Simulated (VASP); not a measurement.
# La2Tl (a cell with a defect) in VASP: single point with r2SCAN

Aim: the single point of La2Tl (a cell with a defect) with r2SCAN.

All numbers are computed with VASP 6.6.1; they aren't measurements. Logs are shortened: lines on timing, memory, paths and dates and some standing lists are left out, and cuts for length are marked.

## (1) The structure

The cell holds a defect, 3 atoms: a = 4.521 Å, b = 4.450 Å, c = 6.301 Å, α = 89.31°, β = 89.90°, γ = 90.05°.

The cell was built by a generator and needn't be a form met in nature.

## (2) Single point, r2SCAN

Input file POSCAR:

```
La2Tl
1.0
   -3.1981870000      0.0038260000      3.1955050000
    3.1480250000      0.0269940000      3.1453440000
    0.0231670000      6.3010130000      0.0308200000
La Tl
2 1
Direct
    0.9998250000      0.0124220000      0.9872060000
    0.5293770000      0.5386700000      0.5245310000
    0.4885490000      0.4852390000      0.9880230000
```

Input file INCAR.step1:

```
  PREC = Accurate
  ENCUT = 520
  ISMEAR = -1
  SIGMA = 0.1
  LREAL = F
  LASPH = T
  NELM = 100
  NBANDS = 24
  GGA = PE
  ALGO = Normal
  EDIFF = 1E-4
  LWAVE = T
  LCHARG = F
```

Input file INCAR.step2:

```
  PREC = Accurate
  ENCUT = 520
  EDIFF = 1E-6
  ISMEAR = -1
  SIGMA = 0.1
  LREAL = F
  LASPH = T
  NELM = 100
  ALGO = Normal
  ISIF = 2
  LWAVE = F
  LCHARG = T
  METAGGA = R2SCAN
  LMIXTAU = T
  LELF = T
  LVHAR = T
  NBANDS = 24
  ISTART = 1
```

Input file KPOINTS:

```
Automatic mesh
0
Gamma
  4 4 3
  0 0 0.5
```

Potentials or basis: VASP PAW PBE potentials, release 64 (La, Tl_d).

Run with:

```sh
$ cat potpaw_PBE.64/La/POTCAR potpaw_PBE.64/Tl_d/POTCAR > POTCAR
$ cp INCAR.step1 INCAR
$ mpirun -np 1 vasp_std > vasp.out
$ cp INCAR.step2 INCAR
$ mpirun -np 1 vasp_std > vasp.out
```

OUTCAR:

```text
PREC = Accurate
   ENCUT = 520
   EDIFF = 1E-6
   ISMEAR = -1
   LREAL = F
   LASPH = T
   NELM = 100
   ISIF = 2
   METAGGA = R2SCAN
   ISTART = 1

 ion  position               nearest neighbor table
   1  1.000  0.012  0.987-   3 3.05   3 3.13   3 3.22   3 3.29
   2  0.529  0.539  0.525-   3 2.93   3 3.40
   3  0.489  0.485  0.988-   2 2.93   1 3.05   1 3.13   1 3.22   1 3.29   2 3.40

  LATTYP: Found a triclinic cell.
 ALAT       =     6.3411223091
 B/A-ratio  =     0.7129692137
 C/A-ratio  =     1.7295399098
 COS(alpha) =     0.0002962097
 COS(beta)  =     0.5746334910
 COS(gamma) =     0.7123794741

  Lattice vectors:

 A1 = (   0.0501620000,  -0.0308200000,  -6.3408490000)
 A2 = (   3.1981870000,  -0.0038260000,  -3.1955050000)
 A3 = (  -6.3192170000,  -6.3550010000,  -6.3215080000)

Analysis of symmetry for initial positions (statically):
=====================================================================
 Subroutine PRICEL returns:
 Original cell was already a primitive cell.

 Routine SETGRP: Setting up the symmetry group for a
 triclinic supercell.

 Subroutine GETGRP returns: Found  1 space group operations
 (whereof  1 operations were pure point group operations)
 out of a pool of  2 trial point group operations.

The static configuration has the point symmetry C_1 .

Analysis of symmetry for dynamics (positions and initial velocities):
=====================================================================
 Subroutine PRICEL returns:
 Original cell was already a primitive cell.

 Routine SETGRP: Setting up the symmetry group for a
 triclinic supercell.

 Subroutine GETGRP returns: Found  1 space group operations
 (whereof  1 operations were pure point group operations)
 out of a pool of  2 trial point group operations.

The dynamic configuration has the point symmetry C_1 .

 Subroutine INISYM returns: Found  1 space group operations
 (whereof  1 operations are pure point group operations),
 and found     1 'primitive' translations

----------------------------------------------------------------------------------------

                                     Primitive cell

  volume of cell :     126.7649

  direct lattice vectors                    reciprocal lattice vectors
    -3.198187000  0.003826000  3.195505000    -0.156336852 -0.000190541  0.156471744
     3.148025000  0.026994000  3.145344000     0.158835803 -0.001361563  0.158970744
     0.023167000  6.301013000  0.030820000    -0.000585536  0.158710589 -0.000776053

  length of vectors
     4.521024987  4.450166172  6.301130963     0.221189182  0.224727309  0.158713566

  position of ions in fractional coordinates (direct lattice)
     0.999825000  0.012422000  0.987206000
     0.529377000  0.538670000  0.524531000
     0.488549000  0.485239000  0.988023000

  ion indices of the primitive-cell ions
   primitive index   ion index
                 1           1
                 2           2
                 3           3

----------------------------------------------------------------------------------------

 KPOINTS: Automatic mesh

Automatic generation of k-mesh.
 Grid dimensions read from file:
 generate k-points for:    4    4    3

 Generating k-lattice:

  Cartesian coordinates                     Fractional coordinates (reciprocal lattice)
    -0.039084213 -0.000047635  0.039117936     0.250000000  0.000000000  0.000000000
     0.039708951 -0.000340391  0.039742686     0.000000000  0.250000000  0.000000000
    -0.000195179  0.052903530 -0.000258684    -0.000000000  0.000000000  0.333333333

  Length of vectors
     0.055297296  0.056181827  0.052904522

  Shift w.r.t. Gamma in fractional coordinates (k-lattice)
     0.000000000  0.000000000  0.500000000

 Subroutine IBZKPT returns following result:
 ===========================================

 Found     26 irreducible k-points:

 Following reciprocal coordinates:
            Coordinates               Weight
  0.000000 -0.000000  0.166667      2.000000
  0.250000 -0.000000  0.166667      2.000000
  0.500000 -0.000000  0.166667      2.000000
 -0.250000  0.000000  0.166667      2.000000
  0.000000  0.250000  0.166667      2.000000
  0.250000  0.250000  0.166667      2.000000
[... 16 lines left out ...]
 -0.250000  0.250000  0.500000      2.000000
  0.000000  0.500000  0.500000      1.000000
 [... further k-points ...]
   k-points           NKPTS =     26   k-points in BZ     NKDIM =     26   number of bands    NBANDS=     24
   number of dos      NEDOS =    301   number of ions     NIONS =      3
   total plane-waves  NPLWV =  62208
   dimension x,y,z NGX =    36 NGY =   36 NGZ =   48
   dimension x,y,z NGXF=    72 NGYF=   72 NGZF=   96
   ions per type =               2   1
   NGX,Y,Z   is equivalent  to a cutoff of  13.24, 13.45, 12.66 a.u.
   NGXF,Y,Z  is equivalent  to a cutoff of  26.48, 26.90, 25.33 a.u.
 SYSTEM =  unknown system
   PREC   = accura    normal or accurate (medium, high low for compatibility)
   ISTART =      1    job   : 0-new  1-cont  2-samecut
   ICHARG =      0    charge: 1-file 2-atom 10-const
   ISPIN  =      1    spin polarized calculation?
   LNONCOLLINEAR =      F non collinear calculations
   LSORBIT =      F    spin-orbit coupling
   LASPH  =      T    aspherical Exc in radial PAW
   ENCUT  =  520.0 eV  38.22 Ry    6.18 a.u.   8.41  8.27 11.72*2*pi/ulx,y,z
   NELM   =    100;   NELMIN=  2; NELMDL=  0     # of ELM steps
   EDIFF  = 0.1E-05   stopping-criterion for ELM
   LREAL  =      F    real-space projection
   EDIFFG = 0.1E-04   stopping-criterion for IOM
   NSW    =      0    number of steps for IOM
   IBRION =     -1    ionic relax: 0-MD 1-quasi-New 2-CG
   NFREE  =      0    steps in history (QN), initial steepest desc. (CG)
   ISIF   =      2    stress and relaxation
   ISYM   =      2    0-nonsym 1-usesym 2-fastsym
   POTIM  = 0.5000    time-step for ionic-motion
   TEBEG  =    0.0;   TEEND  =   0.0 temperature during run
   PSTRESS=    0.0 pullay stress
   NELECT =      35.0000    total number of electrons
   NUPDOWN=      -1.0000    fix difference up-down
   EMIN   =  10.00;   EMAX   =-10.00  energy-range for DOS
   EFERMI =   0.00;   METHOD = LEGACY
   ISMEAR =    -1;   SIGMA  =   0.10  broadening in eV -4-tet -1-fermi 0-gaus
   EFERMI_NEDOS =   21; number of points for ismear=-14 and -15
   IALGO  =     38    algorithm
   IMIX   =      4    mixing-type and parameters
     AMIX     =   0.40;   BMIX     =  1.00
     AMIX_MAG =   1.60;   BMIX_MAG =  1.00
  volume/ion in A,a.u.               =      42.25       285.15
  Fermi-wavevector in a.u.,A,eV,Ry     =   1.066018  2.014482 15.461584  1.136394
  Thomas-Fermi vector in A             =   2.201589
   LORBIT       =      0    0 simple, 1 ext, 2 COOP (PROOUT), +10 PAW based schemes
   METAGGA = R2SCAN    functional components
   LHFCALC =     F    Hartree Fock is set to
   AEXX    =    0.0000 exact exchange contribution
   IVDW    =     0    specifies the selected vdW correction
   LEPSILON=     F    determine dielectric tensor
   LRPA    =     F    only Hartree local field effects (RPA)
 non-spin polarized calculation
  energy-cutoff  :      520.00
  volume of cell :      126.76
 maximum number of plane-waves:      3438
 NGX is ok and might be reduce to    36
   NGX = 17   NGY = 17   NGZ = 23

 number of electron      34.9999999 magnetization

 Free energy of the ion-electron system (eV)
  ---------------------------------------------------
  ext. energy  EPLUGINS =         0.00000000
  ---------------------------------------------------
  free energy    TOTEN  =      -112.67930679 eV

  energy without entropy =     -112.55512445  energy(sigma->0) =     -112.61721562

 E-fermi :   5.6629     XC(G=0):  -9.3007

 val. band max:        5.6516545034   @ k =   0.2500   0.0000   0.5000
 cond. band min:       5.7260418340   @ k =   0.5000  -0.0000   0.1667
 fundamental gap:      0.0743873306
 Fermi energy:         5.6629274015

 k-point     1 :       0.0000   -0.0000    0.1667
  band No.  band energies     occupation
      1     -29.1061      2.00000
      2     -28.5981      2.00000
      3     -12.4080      2.00000
      4     -12.2805      2.00000
      5     -12.2695      2.00000
      6     -11.8835      2.00000
[... 16 lines left out ...]
     23       7.0921      0.00000
     24       7.1848      0.00000

 k-point     2 :       0.2500   -0.0000    0.1667
  band No.  band energies     occupation
      1     -29.1029      2.00000
      2     -28.5936      2.00000
      3     -12.3993      2.00000
      4     -12.3404      2.00000
      5     -12.2619      2.00000
      6     -11.9167      2.00000
[... 16 lines left out ...]
     23       7.0764      0.00000
     24       7.1749      0.00000

 k-point     3 :       0.5000   -0.0000    0.1667
  band No.  band energies     occupation
      1     -29.0997      2.00000
      2     -28.5890      2.00000
      3     -12.4096      2.00000
      4     -12.3842      2.00000
      5     -12.2541      2.00000
      6     -12.0221      2.00000
[... 16 lines left out ...]
     23       7.0720      0.00000
     24       7.2346      0.00000

 k-point     4 :      -0.2500    0.0000    0.1667
  band No.  band energies     occupation
      1     -29.1029      2.00000
      2     -28.5936      2.00000
      3     -12.3954      2.00000
      4     -12.3452      2.00000
      5     -12.2619      2.00000
      6     -11.9186      2.00000
[... 16 lines left out ...]
     23       7.0775      0.00000
     24       7.1743      0.00000

 k-point     5 :       0.0000    0.2500    0.1667
  band No.  band energies     occupation
      1     -29.1022      2.00000
      2     -28.5928      2.00000
      3     -12.4001      2.00000
      4     -12.3390      2.00000
      5     -12.2715      2.00000
      6     -11.9078      2.00000
[... 16 lines left out ...]
     23       7.0594      0.00000
     24       7.1629      0.00000

 k-point     6 :       0.2500    0.2500    0.1667
  band No.  band energies     occupation
      1     -29.0991      2.00000
      2     -28.5892      2.00000
      3     -12.3860      2.00000
      4     -12.3381      2.00000
      5     -12.3316      2.00000
      6     -11.9455      2.00000
[... 16 lines left out ...]
     23       7.1540      0.00000
     24       7.1880      0.00000
[... 379 lines left out ...]
 k-point    21 :       0.2500    0.2500    0.5000
  band No.  band energies     occupation
      1     -29.0982      2.00000
      2     -28.5893      2.00000
      3     -12.4410      2.00000
      4     -12.3474      2.00000
      5     -12.3334      2.00000
      6     -11.9321      2.00000
[... 16 lines left out ...]
     23       7.1913      0.00000
     24       7.2183      0.00000

 k-point    22 :       0.5000    0.2500    0.5000
  band No.  band energies     occupation
      1     -29.0952      2.00000
      2     -28.5856      2.00000
      3     -12.4361      2.00000
      4     -12.4053      2.00000
      5     -12.3274      2.00000
      6     -11.9637      2.00000
[... 16 lines left out ...]
     23       7.1503      0.00000
     24       7.1846      0.00000

 k-point    23 :      -0.2500    0.2500    0.5000
  band No.  band energies     occupation
      1     -29.0982      2.00000
      2     -28.5893      2.00000
      3     -12.4394      2.00000
      4     -12.3497      2.00000
      5     -12.3307      2.00000
      6     -11.9157      2.00000
[... 16 lines left out ...]
     23       7.1877      0.00000
     24       7.2127      0.00000

 k-point    24 :       0.0000    0.5000    0.5000
  band No.  band energies     occupation
      1     -29.0974      2.00000
      2     -28.5874      2.00000
      3     -12.4635      2.00000
      4     -12.4332      2.00000
      5     -12.2633      2.00000
      6     -11.9947      2.00000
[... 16 lines left out ...]
     23       7.0791      0.00000
     24       7.1746      0.00000

 [... further k-points ...]

------------------------ aborting loop because EDIFF is reached ----------------------------------------

  FORCE on cell =-STRESS in cart. coord.  units (eV):
  Direction    XX          YY          ZZ          XY          YZ          ZX
  --------------------------------------------------------------------------------------
  -------------------------------------------------------------------------------------
  Total        0.5521498      1.2463109      1.1216841     -0.0893176     -0.4296114     -0.1194324
  in kB        6.9786046     15.7520844     14.1769301     -1.1288820     -5.4298453     -1.5095022
  external PRESSURE =      12.3025397 kB  Pullay stress =       0.0000000 kB

 VOLUME and BASIS-vectors are now :
 -----------------------------------------------------------------------------
  energy-cutoff  :      520.00
  volume of cell :      126.76
      direct lattice vectors                 reciprocal lattice vectors
    -3.198187000  0.003826000  3.195505000    -0.156336852 -0.000190541  0.156471744
     3.148025000  0.026994000  3.145344000     0.158835803 -0.001361563  0.158970744
     0.023167000  6.301013000  0.030820000    -0.000585536  0.158710589 -0.000776053

 POSITION                                       TOTAL-FORCE (eV/Angst)
 -----------------------------------------------------------------------------------
     -3.13565      6.22456      3.26444        -0.243152      0.109438     -0.466906
      0.01485      3.32164      3.40210         0.053619     -1.274213      0.167934
     -0.01204      6.24051      3.11786         0.189533      1.164775      0.298972
 -----------------------------------------------------------------------------------
    total drift:                                0.003369      0.001451      0.000417

  FREE ENERGIE OF THE ION-ELECTRON SYSTEM (eV)
  ---------------------------------------------------
  free  energy   TOTEN  =      -112.6793067906 eV

  energy  without entropy=     -112.5551244476  energy(sigma->0) =     -112.61721562
```

Run time: 3.2 min. Hardware: 1 thread of Intel Xeon Platinum 8559C (Emerald Rapids), shared host; peak memory 0.3 GiB.

Results:

| Item | Value |
| --- | --- |
| Free energy | -112.6793 eV |
| Pressure | 1.2 GPa |
| Largest force | 1.286 eV/Å |
| Band gap on the k mesh | none (metal or under the smearing width) |

Forces on the atoms (eV/Å):
```
La  -0.243  0.109 -0.467
La   0.054 -1.274  0.168
Tl   0.190  1.165  0.299
```

Stress tensor (GPa, compression positive):
```
 0.70 -0.11 -0.15
-0.11  1.58 -0.54
-0.15 -0.54  1.42
```

Levels at points of the mesh, in eV from the Fermi level:
| k point | band 15 | band 16 | band 17 | band 18 | band 19 | band 20 |
| --- | --- | --- | --- | --- | --- | --- |
| (0.00, 0.00, 0.50) | -2.27 | -0.57 | 0.11 | 0.55 | 0.67 | 0.84 |
| (0.50, 0.00, 0.50) | -2.49 | -2.08 | -0.66 | 0.18 | 0.67 | 0.93 |
| (0.00, 0.50, 0.50) | -2.50 | -2.04 | -0.83 | 0.22 | 0.73 | 0.94 |
| (0.50, 0.50, 0.50) | -0.80 | -0.77 | -0.70 | -0.35 | 0.54 | 0.58 |

Caveat: the PAW data sets were made with another functional, which shifts forces and pressure a little. The run has no spin-orbit coupling, so splittings on La, Tl are missing.
